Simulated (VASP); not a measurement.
# YScO2F2 (R3m) in VASP: single point with LDA

Aim: the single point of YScO2F2 with LDA.

Everything below comes from runs of VASP 6.6.1. Logs are shortened: lines on timing, memory, paths and dates and some standing lists are left out, and cuts for length are marked.

## (1) The cell of the first run

Symmetry: R3m, No. 160, trigonal system. Conventional cell: a = 3.633 Å, b = 3.633 Å, c = 17.958 Å, α = 90.00°, β = 90.00°, γ = 120.00°. Within 2.7 Å of Sc (site symmetry 3m) lie 4 O at 2.04 to 2.14 Å and 4 F at 2.29 to 2.31 Å. Within 2.9 Å of Y (site symmetry 3m) lie 4 O at 2.19 to 2.26 Å and 4 F at 2.33 to 2.34 Å. Within 2.7 Å of O (site symmetry 3m) lie 1 Sc at 2.04 Å and 3 Y at 2.19 Å and 3 O at 2.65 Å and 3 F at 2.67 Å. Within 2.8 Å of O (site symmetry 3m) lie 3 Sc at 2.14 Å and 1 Y at 2.26 Å and 3 F at 2.51 Å and 3 O at 2.65 Å. Within 3.1 Å of F (site symmetry 3m) lie 3 Sc at 2.31 Å and 1 Y at 2.34 Å and 3 F at 2.48 Å and 3 O at 2.51 Å. F (site symmetry 3m) has 1 Sc at 2.29 Å and 3 Y at 2.33 Å and 3 F at 2.48 Å and 3 O at 2.67 Å within 3.0 Å.

## (2) Single point, LDA

INCAR reads:

```
SYSTEM = YScO2F2
PREC     = Accurate       ! precision mode
ENCUT    = 520            ! plane-wave cutoff, eV
EDIFF    = 1E-7           ! SCF threshold, eV
ISMEAR   = 0              ! smearing method
SIGMA    = 0.01           ! smearing width, eV
LREAL    = .FALSE.        ! projectors in reciprocal space
LASPH    = .TRUE.         ! aspherical terms in the spheres
NELM     = 80             ! most SCF steps
ALGO     = Normal         ! electronic algorithm
ISIF     = 2              ! what is computed and relaxed
LWAVE    = .FALSE.        ! write WAVECAR
LCHARG   = .TRUE.         ! write CHGCAR
LELF     = .TRUE.         ! ELF
LVHAR    = .TRUE.       
NBANDS   = 33             ! bands
```

KPOINTS reads:

```
Automatic mesh
0
G
  8 8 8
  0 0 0
```

POSCAR reads:

```
YScO2F2
1.0
    6.3429023570      0.0000000000      0.0000000000
    1.0402307580      3.4805293020      0.0000000000
    1.0402307580      1.5848170260      3.0987802790
Sc Y O F
1 1 2 2
Direct
    0.2191679968      0.2602773344      0.2602773344
    0.7720846152      0.7426384616      0.7426384616
    0.8778118769      0.3740627077      0.3740627077
    0.1490530745      0.6169823085      0.6169823085
    0.3808879122      0.8730373626      0.8730373626
    0.6009945241      0.1330018253      0.1330018253
```

Potentials or basis: VASP PAW LDA potentials, release 64 (Sc_sv, Y_sv, O, F).

Launch:

```console
$ cat potpaw_LDA.64/Sc_sv/POTCAR potpaw_LDA.64/Y_sv/POTCAR potpaw_LDA.64/O/POTCAR potpaw_LDA.64/F/POTCAR > POTCAR
$ mpirun -np 1 vasp_std > vasp.out
```

OUTCAR:

```text
SYSTEM = YScO2F2
   PREC = Accurate
   ENCUT = 520
   EDIFF = 1E-7
   ISMEAR = 0
   LREAL = .FALSE.
   LASPH = .TRUE.
   NELM = 80
   ISIF = 2

 ion  position               nearest neighbor table
   1  0.219  0.260  0.260-   3 2.04   4 2.14   4 2.14   4 2.14   6 2.29   5 2.31   5 2.31   5 2.31
                             2 3.40   2 3.40   2 3.40
   2  0.772  0.743  0.743-   3 2.19   3 2.19   3 2.19   4 2.26   6 2.33   6 2.33   6 2.33   5 2.34
                             1 3.40   1 3.40   1 3.40
   3  0.878  0.374  0.374-   1 2.04   2 2.19   2 2.19   2 2.19
   4  0.149  0.617  0.617-   1 2.14   1 2.14   1 2.14   2 2.26
   5  0.381  0.873  0.873-   1 2.31   1 2.31   1 2.31   2 2.34
   6  0.601  0.133  0.133-   1 2.29   2 2.33   2 2.33   2 2.33

  LATTYP: Found a trigonal (rhomboedric) cell.
 ALAT       =     6.3429023569
 COS(alpha) =     0.8360008243

  Lattice vectors:

 A1 = (   5.3026715990,  -3.4805293020,   0.0000000000)
 A2 = (   5.3026715990,  -1.5848170260,  -3.0987802790)
 A3 = (   6.3429023570,   0.0000000000,   0.0000000000)

Analysis of symmetry for initial positions (statically):
=====================================================================
 Subroutine PRICEL returns:
 Original cell was already a primitive cell.

 Routine SETGRP: Setting up the symmetry group for a
 trigonal (rhombohedral) supercell.

 Subroutine GETGRP returns: Found  6 space group operations
 (whereof  6 operations were pure point group operations)
 out of a pool of 12 trial point group operations.

The static configuration has the point symmetry C_3v.

Analysis of symmetry for dynamics (positions and initial velocities):
=====================================================================
 Subroutine PRICEL returns:
 Original cell was already a primitive cell.

 Routine SETGRP: Setting up the symmetry group for a
 trigonal (rhombohedral) supercell.

 Subroutine GETGRP returns: Found  6 space group operations
 (whereof  6 operations were pure point group operations)
 out of a pool of 12 trial point group operations.

The dynamic configuration has the point symmetry C_3v.

 Subroutine INISYM returns: Found  6 space group operations
 (whereof  6 operations are pure point group operations),
 and found     1 'primitive' translations

----------------------------------------------------------------------------------------

                                     Primitive cell

  volume of cell :      68.4107

  direct lattice vectors                    reciprocal lattice vectors
     6.342902357  0.000000000  0.000000000     0.157656534 -0.047119033 -0.028825577
     1.040230758  3.480529302  0.000000000     0.000000000  0.287312622 -0.146941020
     1.040230758  1.584817026  3.098780279     0.000000000  0.000000000  0.322707617

  length of vectors
     6.342902357  3.632652509  3.632652509     0.167052985  0.322707617  0.322707617

  position of ions in fractional coordinates (direct lattice)
     0.219167997  0.260277334  0.260277334
     0.772084615  0.742638462  0.742638462
     0.877811877  0.374062708  0.374062708
     0.149053075  0.616982308  0.616982308
     0.380887912  0.873037363  0.873037363
     0.600994524  0.133001825  0.133001825

  ion indices of the primitive-cell ions
   primitive index   ion index
                 1           1
                 2           2
                 3           3
                 4           4
                 5           5
                 6           6

----------------------------------------------------------------------------------------

 KPOINTS: Automatic mesh

Automatic generation of k-mesh.
 Grid dimensions read from file:
 generate k-points for:    8    8    8

 Generating k-lattice:

  Cartesian coordinates                     Fractional coordinates (reciprocal lattice)
     0.019707067 -0.005889879 -0.003603197     0.125000000  0.000000000  0.000000000
     0.000000000  0.035914078 -0.018367628     0.000000000  0.125000000 -0.000000000
     0.000000000  0.000000000  0.040338452     0.000000000  0.000000000  0.125000000

  Length of vectors
     0.020881623  0.040338452  0.040338452

  Shift w.r.t. Gamma in fractional coordinates (k-lattice)
     0.000000000  0.000000000  0.000000000

 Subroutine IBZKPT returns following result:
 ===========================================

 Found     65 irreducible k-points:

 Following reciprocal coordinates:
            Coordinates               Weight
  0.000000  0.000000  0.000000      1.000000
  0.125000  0.000000  0.000000      2.000000
  0.250000  0.000000  0.000000      2.000000
  0.375000  0.000000  0.000000      2.000000
  0.500000  0.000000  0.000000      1.000000
  0.000000  0.125000  0.000000      6.000000
[... 16 lines left out ...]
  0.125000  0.375000  0.000000      6.000000
  0.250000  0.375000  0.000000      6.000000
 [... further k-points ...]
   k-points           NKPTS =     65   k-points in BZ     NKDIM =     65   number of bands    NBANDS=     33
   number of dos      NEDOS =    301   number of ions     NIONS =      6
   total plane-waves  NPLWV =  37632
   dimension x,y,z NGX =    48 NGY =   28 NGZ =   28
   dimension x,y,z NGXF=    96 NGYF=   56 NGZF=   56
   ions per type =               1   1   2   2
   NGX,Y,Z   is equivalent  to a cutoff of  12.58, 12.81, 12.81 a.u.
   NGXF,Y,Z  is equivalent  to a cutoff of  25.16, 25.63, 25.63 a.u.
 SYSTEM =  YScO2F2
   PREC   = accura    normal or accurate (medium, high low for compatibility)
   ISTART =      0    job   : 0-new  1-cont  2-samecut
   ICHARG =      2    charge: 1-file 2-atom 10-const
   ISPIN  =      1    spin polarized calculation?
   LNONCOLLINEAR =      F non collinear calculations
   LSORBIT =      F    spin-orbit coupling
   LASPH  =      T    aspherical Exc in radial PAW
   ENCUT  =  520.0 eV  38.22 Ry    6.18 a.u.  11.79  6.75  6.75*2*pi/ulx,y,z
   NELM   =     80;   NELMIN=  2; NELMDL= -5     # of ELM steps
   EDIFF  = 0.1E-06   stopping-criterion for ELM
   LREAL  =      F    real-space projection
   EDIFFG = 0.1E-05   stopping-criterion for IOM
   NSW    =      0    number of steps for IOM
   IBRION =     -1    ionic relax: 0-MD 1-quasi-New 2-CG
   NFREE  =      0    steps in history (QN), initial steepest desc. (CG)
   ISIF   =      2    stress and relaxation
   ISYM   =      2    0-nonsym 1-usesym 2-fastsym
   POTIM  = 0.5000    time-step for ionic-motion
   TEBEG  =    0.0;   TEEND  =   0.0 temperature during run
   PSTRESS=    0.0 pullay stress
   NELECT =      48.0000    total number of electrons
   NUPDOWN=      -1.0000    fix difference up-down
   EMIN   =  10.00;   EMAX   =-10.00  energy-range for DOS
   EFERMI =   0.00;   METHOD = LEGACY
   ISMEAR =     0;   SIGMA  =   0.01  broadening in eV -4-tet -1-fermi 0-gaus
   EFERMI_NEDOS =   21; number of points for ismear=-14 and -15
   IALGO  =     38    algorithm
   IMIX   =      4    mixing-type and parameters
     AMIX     =   0.40;   BMIX     =  1.00
     AMIX_MAG =   1.60;   BMIX_MAG =  1.00
  volume/ion in A,a.u.               =      11.40        76.94
  Fermi-wavevector in a.u.,A,eV,Ry     =   1.454724  2.749029 28.792939  2.116221
  Thomas-Fermi vector in A             =   2.571841
   LORBIT       =      0    0 simple, 1 ext, 2 COOP (PROOUT), +10 PAW based schemes
   GGA     = CA    functional components
   LHFCALC =     F    Hartree Fock is set to
   AEXX    =    0.0000 exact exchange contribution
   IVDW    =     0    specifies the selected vdW correction
   LEPSILON=     F    determine dielectric tensor
   LRPA    =     F    only Hartree local field effects (RPA)
 non-spin polarized calculation
 Gauss-broadening in eV      SIGMA  =   0.01
  energy-cutoff  :      520.00
  volume of cell :       68.41
 maximum number of plane-waves:      1861
   NGX = 23   NGY = 13   NGZ = 13

 number of electron      48.0000004 magnetization

 Free energy of the ion-electron system (eV)
  ---------------------------------------------------
  ext. energy  EPLUGINS =         0.00000000
  ---------------------------------------------------
  free energy    TOTEN  =       -53.14368983 eV

  energy without entropy =      -53.14368983  energy(sigma->0) =      -53.14368983

 E-fermi :   2.2594     XC(G=0): -11.6862

 val. band max:        2.1277833354   @ k =   0.0000   0.0000   0.0000
 cond. band min:       6.7046606050   @ k =  -0.3750  -0.3750   0.2500
 fundamental gap:      4.5768772696
 Fermi energy:         2.2593551703

 k-point     1 :       0.0000    0.0000    0.0000
  band No.  band energies     occupation
      1     -44.4217      2.00000
      2     -36.9489      2.00000
      3     -23.6405      2.00000
      4     -23.3092      2.00000
      5     -23.3092      2.00000
      6     -20.2377      2.00000
[... 25 lines left out ...]
     32      10.1254      0.00000
     33      10.5591      0.00000

 k-point     2 :       0.1250    0.0000    0.0000
  band No.  band energies     occupation
      1     -44.4217      2.00000
      2     -36.9490      2.00000
      3     -23.6383      2.00000
      4     -23.3091      2.00000
      5     -23.3091      2.00000
      6     -20.2478      2.00000
[... 25 lines left out ...]
     32      10.1139      0.00000
     33      10.6152      0.00000

 k-point     3 :       0.2500    0.0000    0.0000
  band No.  band energies     occupation
      1     -44.4217      2.00000
      2     -36.9490      2.00000
      3     -23.6328      2.00000
      4     -23.3091      2.00000
      5     -23.3091      2.00000
      6     -20.2722      2.00000
[... 25 lines left out ...]
     32      10.0848      0.00000
     33      10.6943      0.00000

 k-point     4 :       0.3750    0.0000    0.0000
  band No.  band energies     occupation
      1     -44.4217      2.00000
      2     -36.9491      2.00000
      3     -23.6274      2.00000
      4     -23.3091      2.00000
      5     -23.3091      2.00000
      6     -20.2965      2.00000
[... 673 lines left out ...]
     32      10.5915      0.00000
     33      11.4332      0.00000

 k-point    23 :       0.1250    0.3750    0.0000
  band No.  band energies     occupation
      1     -44.4073      2.00000
      2     -36.8896      2.00000
      3     -23.6100      2.00000
      4     -23.5513      2.00000
      5     -23.3459      2.00000
      6     -20.3548      2.00000
[... 25 lines left out ...]
     32      10.5343      0.00000
     33      11.4822      0.00000

 k-point    24 :       0.2500    0.3750    0.0000
  band No.  band energies     occupation
      1     -44.4073      2.00000
      2     -36.8896      2.00000
      3     -23.6140      2.00000
      4     -23.5532      2.00000
      5     -23.3459      2.00000
      6     -20.3342      2.00000
[... 25 lines left out ...]
     32      10.5261      0.00000
     33      11.5939      0.00000

 [... further k-points ...]
[... 5 lines left out ...]
  --------------------------------------------------------------------------------------
  -------------------------------------------------------------------------------------
  Total        0.2872175      0.2663567      0.2650763     -0.0068462      0.0012517     -0.0041883
  in kB        6.7266273      6.2380684      6.2080822     -0.1603384      0.0293159     -0.0980887
  external PRESSURE =       6.3909260 kB  Pullay stress =       0.0000000 kB

 VOLUME and BASIS-vectors are now :
 -----------------------------------------------------------------------------
  energy-cutoff  :      520.00
  volume of cell :       68.41
      direct lattice vectors                 reciprocal lattice vectors
     6.342902357  0.000000000  0.000000000     0.157656534 -0.047119033 -0.028825577
     1.040230758  3.480529302  0.000000000     0.000000000  0.287312622 -0.146941020
     1.040230758  1.584817026  3.098780279     0.000000000  0.000000000  0.322707617

 POSITION                                       TOTAL-FORCE (eV/Angst)
 -----------------------------------------------------------------------------------
      1.93166      1.31839      0.80654         0.066109     -0.019758     -0.012087
      6.44229      3.76172      2.30127        -0.018454      0.005515      0.003374
      6.34610      1.89476      1.15914        -0.059071      0.017655      0.010800
      2.22904      3.12523      1.91189        -0.017958      0.005367      0.003283
      4.23226      4.42224      2.70535         0.015979     -0.004776     -0.002922
      4.08875      0.67370      0.41214         0.013395     -0.004003     -0.002449
 -----------------------------------------------------------------------------------
    total drift:                                0.000590     -0.000168     -0.000102

  FREE ENERGIE OF THE ION-ELECTRON SYSTEM (eV)
  ---------------------------------------------------
  free  energy   TOTEN  =       -53.1436898260 eV

  energy  without entropy=      -53.1436898260  energy(sigma->0) =      -53.14368983
```

Wall time 89 s (1 thread of AMD EPYC 9R45 (Zen 5), shared host); peak memory 0.26 GiB.

Results:

| Quantity | Value |
| --- | --- |
| Free energy | -53.1437 eV |
| Pressure | 0.6 GPa |
| Largest force | 0.070 eV/Å |
| Band gap on the k mesh | 4.58 eV, indirect (least direct gap 4.60 eV) |

Forces in eV/Å, atoms in the order of the input:
```
Sc   0.066 -0.020 -0.012
Y   -0.018  0.006  0.003
O   -0.059  0.018  0.011
O   -0.018  0.005  0.003
F    0.016 -0.005 -0.003
F    0.013 -0.004 -0.002
```

Levels at points of the mesh, in eV from the valence-band top:
```
           k point  band 20  band 21  band 22  band 23  band 24  band 25  band 26  band 27  band 28  band 29
(0.00, 0.00, 0.00)    -1.79    -1.79    -0.84    -0.84     0.00     5.05     5.05     6.23     6.54     6.62
(0.50, 0.00, 0.00)    -1.67    -1.67    -1.03    -1.03    -0.45     5.13     5.13     6.22     6.81     6.81
(0.00, 0.50, 0.00)    -1.90    -1.49    -0.66    -0.34    -0.22     5.22     5.33     5.86     6.15     6.91
(0.50, 0.50, 0.00)    -2.00    -1.70    -0.52    -0.31    -0.18     5.10     5.30     5.85     6.15     6.80
```

A k mesh can miss the band edges. Expect the measured gap to be larger: semilocal functionals such as LDA lack the derivative discontinuity.
